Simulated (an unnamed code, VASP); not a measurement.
# Cross-check of PbF2 between VASP and the unnamed code, part 2 of 2

Wanted: the spread between two codes on one cell, functional and k mesh. The cell is generated by rule, not measured, and may not be a known phase. The cell is taken from a series of runs on this material, whose earlier steps may have relaxed, scaled, displaced or heated it; both programs get it as it stands.

VASP 6.6.1 and the unnamed code.

So far: Starting point; the unnamed code: zone-centre phonons, PBEsol; VASP: zone-centre phonons, PBEsol.

**3. VASP: zone-centre phonons, PBEsol (continued)**

Level of this step: PBEsol; plane waves and PAW (Pb_d, F); invented cell (VASP).

Numbers of over 12 decimals in the logs are rounded to 6 here.

From OUTCAR (step 3):

```text
ion  position               nearest neighbor table
   1  0.000  0.000  0.000-   3 2.44   4 2.44   5 2.47   6 2.47   5 2.47   6 2.47
   2  0.500  0.500  0.500-   5 2.44   6 2.44   3 2.47   4 2.47   3 2.47   4 2.47
   3  0.308  0.308  0.000-   1 2.44   2 2.47   2 2.47
   4  0.692  0.692  0.000-   1 2.44   2 2.47   2 2.47
   5  0.808  0.192  0.500-   2 2.44   1 2.47   1 2.47
   6  0.192  0.808  0.500-   2 2.44   1 2.47   1 2.47

  LATTYP: Found a simple tetragonal cell.
 ALAT       =     5.5955789177
 C/A-ratio  =     0.6948432922

 Subroutine GETGRP returns: Found 16 space group operations
 (whereof  8 operations were pure point group operations)

The static configuration has the point symmetry D_2h.
 The point group associated with its full space group is D_4h.

 Found     24 irreducible k-points:

   k-points           NKPTS =     24   k-points in BZ     NKDIM =     24   number of bands    NBANDS=     34

   dimension x,y,z NGX =    48 NGY =   48 NGZ =   32
   dimension x,y,z NGXF=    96 NGYF=   96 NGZF=   64

   ENCUT  =  600.0 eV  44.10 Ry    6.64 a.u.  11.18 11.18  7.77*2*pi/ulx,y,z

   NELECT =      56.0000    total number of electrons

 k-points in reciprocal lattice and weights: Automatic mesh
   0.00000000  0.00000000  0.00000000       0.010
   0.25000000  0.00000000  0.00000000       0.042
   0.50000000  0.00000000  0.00000000       0.021
   0.25000000  0.25000000  0.00000000       0.042
   0.50000000  0.25000000  0.00000000       0.042
   0.50000000  0.50000000  0.00000000       0.010
   0.00000000  0.00000000  0.16666667       0.021
   0.25000000  0.00000000  0.16666667       0.083
   0.50000000  0.00000000  0.16666667       0.042
[...]
0.50000000  0.25000000  0.50000000       0.042
   0.50000000  0.50000000  0.50000000       0.010

 average (electrostatic) potential at core
       1 -94.1677       2 -94.1677       3 -76.5450       4 -76.5450       5 -76.5450
       6 -76.5450

  Total       -0.1498858     -0.1498858     -0.1347375      0.0000000      0.0000000      0.0000000
  in kB       -1.9726464     -1.9726464     -1.7732793      0.0000000      0.0000000      0.0000000
  external PRESSURE =      -1.9061907 kB  Pullay stress =       0.0000000 kB

  energy-cutoff  :      600.00
  volume of cell :      121.74
      direct lattice vectors                 reciprocal lattice vectors
     5.595578918  0.000000000  0.000000000     0.178712518  0.000000000  0.000000000
     0.000000000  5.595578918  0.000000000     0.000000000  0.178712518  0.000000000
     0.000000000  0.000000000  3.888050477     0.000000000  0.000000000  0.257198307

 POSITION                                       TOTAL-FORCE (eV/Angst)
[...]
2.79779      2.79779      1.94403         0.000000      0.000000      0.000000
      1.72193      1.72193      0.00000        -0.000781     -0.000781     -0.000000
      3.87365      3.87365      0.00000         0.000781      0.000781      0.000000
      4.51972      1.07586      1.94403        -0.000781      0.000781      0.000000
      1.07586      4.51972      1.94403         0.000781     -0.000781      0.000000
 -----------------------------------------------------------------------------------
    total drift:                               -0.000000     -0.000000     -0.000000

 Eigenvectors and eigenvalues of the dynamical matrix
 ----------------------------------------------------

   1 f  =   11.054977 THz    69.460468 2PiTHz  368.754333 cm-1    45.719690 meV
             X         Y         Z           dx          dy          dz
      0.000000  0.000000  0.000000    -0.000000   -0.000000    0.000000
      2.797789  2.797789  1.944025     0.000000    0.000000   -0.000000
      1.721932  1.721932  0.000000     0.353553    0.353553    0.000000
      3.873647  3.873647  0.000000    -0.353553   -0.353553    0.000000
      4.519721  1.075858  1.944025    -0.353553    0.353553    0.000000
      1.075858  4.519721  1.944025     0.353553   -0.353553   -0.000000

   2 f  =    8.828424 THz    55.470622 2PiTHz  294.484517 cm-1    36.511410 meV
             X         Y         Z           dx          dy          dz
      0.000000  0.000000  0.000000     0.000000    0.000000   -0.000000
      2.797789  2.797789  1.944025     0.000000    0.000000    0.000000
      1.721932  1.721932  0.000000     0.353553    0.353553   -0.000000
      3.873647  3.873647  0.000000    -0.353553   -0.353553    0.000000
      4.519721  1.075858  1.944025     0.353553   -0.353553   -0.000000
      1.075858  4.519721  1.944025    -0.353553    0.353553    0.000000

   3 f  =    6.676348 THz    41.948731 2PiTHz  222.698997 cm-1    27.611144 meV
             X         Y         Z           dx          dy          dz
      0.000000  0.000000  0.000000    -0.000000    0.000000   -0.000000
      2.797789  2.797789  1.944025    -0.000000    0.000000    0.000000
      1.721932  1.721932  0.000000     0.000000   -0.000000    0.707103
      3.873647  3.873647  0.000000    -0.000000    0.000000   -0.707103
      4.519721  1.075858  1.944025     0.000000   -0.000000    0.002346
      1.075858  4.519721  1.944025     0.000000   -0.000000   -0.002346

   4 f  =    6.676348 THz    41.948731 2PiTHz  222.698997 cm-1    27.611144 meV
             X         Y         Z           dx          dy          dz
      0.000000  0.000000  0.000000     0.000000   -0.000000   -0.000000
      2.797789  2.797789  1.944025     0.000000   -0.000000   -0.000000
      1.721932  1.721932  0.000000    -0.000000   -0.000000    0.002346
      3.873647  3.873647  0.000000     0.000000    0.000000   -0.002346
      4.519721  1.075858  1.944025    -0.000000    0.000000   -0.707103
      1.075858  4.519721  1.944025     0.000000    0.000000    0.707103

   5 f  =    4.954320 THz    31.128908 2PiTHz  165.258315 cm-1    20.489410 meV
             X         Y         Z           dx          dy          dz
      0.000000  0.000000  0.000000    -0.160886   -0.004517    0.000000
      2.797789  2.797789  1.944025    -0.252819   -0.195073    0.000000
      1.721932  1.721932  0.000000     0.459990    0.409988   -0.000000
      3.873647  3.873647  0.000000     0.459990    0.409988    0.000000
      4.519721  1.075858  1.944025     0.223475   -0.080253    0.000000
      1.075858  4.519721  1.944025     0.223475   -0.080253   -0.000000

   6 f  =    4.954320 THz    31.128908 2PiTHz  165.258315 cm-1    20.489410 meV
             X         Y         Z           dx          dy          dz
      0.000000  0.000000  0.000000     0.195073   -0.252819   -0.000000
      2.797789  2.797789  1.944025     0.004517   -0.160886   -0.000000
      1.721932  1.721932  0.000000     0.080253    0.223475    0.000000
      3.873647  3.873647  0.000000     0.080253    0.223475   -0.000000
      4.519721  1.075858  1.944025    -0.409988    0.459990    0.000000
      1.075858  4.519721  1.944025    -0.409988    0.459990   -0.000000

   7 f  =    4.525591 THz    28.435128 2PiTHz  150.957475 cm-1    18.716333 meV
             X         Y         Z           dx          dy          dz
      0.000000  0.000000  0.000000    -0.000000    0.000000    0.000000
      2.797789  2.797789  1.944025    -0.000000    0.000000   -0.000000
      1.721932  1.721932  0.000000    -0.353553    0.353553    0.000000
      3.873647  3.873647  0.000000     0.353553   -0.353553    0.000000
      4.519721  1.075858  1.944025     0.353553    0.353553    0.000000
      1.075858  4.519721  1.944025    -0.353553   -0.353553    0.000000

   8 f  =    3.603419 THz    22.640947 2PiTHz  120.197106 cm-1    14.902535 meV
             X         Y         Z           dx          dy          dz
      0.000000  0.000000  0.000000    -0.000000    0.000000   -0.280156
      2.797789  2.797789  1.944025    -0.000000   -0.000000   -0.280156
      1.721932  1.721932  0.000000     0.000000   -0.000000    0.459082
      3.873647  3.873647  0.000000    -0.000000    0.000000    0.459082
      4.519721  1.075858  1.944025    -0.000000    0.000000    0.459082
      1.075858  4.519721  1.944025     0.000000   -0.000000    0.459082

   9 f  =    3.437346 THz    21.597484 2PiTHz  114.657531 cm-1    14.215716 meV
             X         Y         Z           dx          dy          dz
      0.000000  0.000000  0.000000     0.183735    0.656139    0.000000
      2.797789  2.797789  1.944025    -0.008596   -0.629947    0.000000
      1.721932  1.721932  0.000000    -0.127797    0.092226   -0.000000
      3.873647  3.873647  0.000000    -0.127797    0.092226   -0.000000
      4.519721  1.075858  1.944025    -0.161859   -0.135544   -0.000000
      1.075858  4.519721  1.944025    -0.161859   -0.135544   -0.000000

  10 f  =    3.437346 THz    21.597484 2PiTHz  114.657531 cm-1    14.215716 meV
             X         Y         Z           dx          dy          dz
      0.000000  0.000000  0.000000     0.629947   -0.008596   -0.000000
      2.797789  2.797789  1.944025    -0.656139    0.183735    0.000000
      1.721932  1.721932  0.000000     0.135544   -0.161859   -0.000000
      3.873647  3.873647  0.000000     0.135544   -0.161859    0.000000
      4.519721  1.075858  1.944025    -0.092226   -0.127797    0.000000
      1.075858  4.519721  1.944025    -0.092226   -0.127797    0.000000

  11 f  =    2.294467 THz    14.416563 2PiTHz   76.535190 cm-1     9.489150 meV
             X         Y         Z           dx          dy          dz
      0.000000  0.000000  0.000000     0.000000    0.000000    0.198277
      2.797789  2.797789  1.944025    -0.000000   -0.000000   -0.198277
      1.721932  1.721932  0.000000     0.000000   -0.000000    0.479941
      3.873647  3.873647  0.000000    -0.000000    0.000000    0.479941
      4.519721  1.075858  1.944025     0.000000    0.000000   -0.479941
      1.075858  4.519721  1.944025     0.000000    0.000000   -0.479941

  12 f  =    1.444508 THz     9.076114 2PiTHz   48.183612 cm-1     5.974004 meV
             X         Y         Z           dx          dy          dz
      0.000000  0.000000  0.000000     0.000000   -0.000000    0.678739
      2.797789  2.797789  1.944025     0.000000    0.000000   -0.678739
      1.721932  1.721932  0.000000    -0.000000    0.000000   -0.140203
      3.873647  3.873647  0.000000    -0.000000    0.000000   -0.140203
      4.519721  1.075858  1.944025     0.000000   -0.000000    0.140203
      1.075858  4.519721  1.944025    -0.000000   -0.000000    0.140203

  13 f  =    1.289361 THz     8.101291 2PiTHz   43.008439 cm-1     5.332364 meV
             X         Y         Z           dx          dy          dz
      0.000000  0.000000  0.000000    -0.263825    0.285185    0.000000
      2.797789  2.797789  1.944025     0.052193   -0.120214   -0.000000
      1.721932  1.721932  0.000000     0.415836   -0.448954   -0.000000
      3.873647  3.873647  0.000000     0.415836   -0.448954   -0.000000
      4.519721  1.075858  1.944025    -0.080078    0.187224    0.000000
      1.075858  4.519721  1.944025    -0.080078    0.187224    0.000000
    [... 43 further lines ...]
      4.519721  1.075858  1.944025    -0.000000    0.000000    0.198100
      1.075858  4.519721  1.944025    -0.000000    0.000000    0.198100

 ELASTIC MODULI CONTR FROM IONIC RELAXATION (kBar)
 Direction    XX          YY          ZZ          XY          YZ          ZX
 --------------------------------------------------------------------------------
 XX         -28.3203     -0.6668     53.9047      0.0000      0.0000      0.0000
 YY          -0.6668    -28.3203     53.9047     -0.0000      0.0000     -0.0000
 ZZ          53.9047     53.9047   -200.4837      0.0000     -0.0000     -0.0000
 XY          -0.0000     -0.0000      0.0000    -39.3559      0.0000      0.0000
 YZ           0.0000      0.0000     -0.0000      0.0000   -169.0661     -0.0000
 ZX           0.0000     -0.0000     -0.0000      0.0000     -0.0000   -129.6839
 --------------------------------------------------------------------------------
```

**4. Comparison**

Known differences besides the potentials themselves: fixed occupations in the unnamed code, narrow Gaussian smearing in VASP; VASP's run holds the zone centre alone; the cutoff is 420 eV in the unnamed code and 600 eV in VASP; the unnamed code makes its cores anew for this functional, VASP keeps those of its PBE data sets. Total energies have different zeros and are not compared.

Both answers:

```csv
quantity,unnamed code,VASP,difference
optical mode 1 (cm⁻¹),39.6,34.3,+5.3
optical mode 2 to 3 (cm⁻¹),45.4,43.0,+2.4
optical mode 4 (cm⁻¹),48.1,48.2,-0.1
optical mode 5 (cm⁻¹),72.7,76.5,-4.98 %
optical mode 6 to 7 (cm⁻¹),114.2,114.7,-0.43 %
optical mode 8 (cm⁻¹),115.0,120.2,-4.30 %
optical mode 9 (cm⁻¹),151.6,151.0,+0.43 %
optical mode 10 to 11 (cm⁻¹),161.1,165.3,-2.54 %
optical mode 12 to 13 (cm⁻¹),221.8,222.7,-0.42 %
optical mode 14 (cm⁻¹),292.6,294.5,-0.64 %
optical mode 15 (cm⁻¹),371.3,368.8,+0.69 %
```

Modes are paired by rising frequency, not by their patterns, so a pair may set unlike modes beside each other; they are those without the splitting of longitudinal modes.

**5. Summary of results**

- r.m.s. difference of the optical zone-centre modes, each program's sorted by frequency (zone-centre phonons, PBEsol): 2.9 cm⁻¹
- difference in optical mode 5 (zone-centre phonons, PBEsol): -5.0 %

**Reading.** The r.m.s. difference of the optical zone-centre modes, each program's sorted by frequency is 2.9 cm⁻¹ (zone-centre phonons, PBEsol). Among the rows given in per cent, the largest difference of the zone-centre phonons, PBEsol pair is in optical mode 5, -5.0 %. How closely two codes agree says nothing of how well the functional describes the real material.

Wall times of the underlying runs (DFPT phonons, PBEsol, PbF2, 6 atoms, k-mesh 4×4×6), on shared hosts:

| program | cutoff | q-mesh | hardware | wall time |
| --- | --- | --- | --- | --- |
| VASP | 600 eV | – | 2 MPI ranks of Intel Xeon Platinum 8488C (Sapphire Rapids) | not given |
| unnamed code | 420 eV | 1×1×2 | 8 threads of Arm Neoverse V2 | 18 s |

[Lines on the potential files, build, host, timing and source positions are cut from VASP's logs without a mark.]

[Logs are printed without paths, hosts, clocks, repeated set-up lines and the standing remarks that a program may print on its own settings, such as how far it seeks lower states.]

[Hosts, paths, dates, database ids (printed as entryN), source tags and the programs' standing remarks are cut or masked in the printed files.]

[VASP runs that did not converge can be left out without a line of their own.]
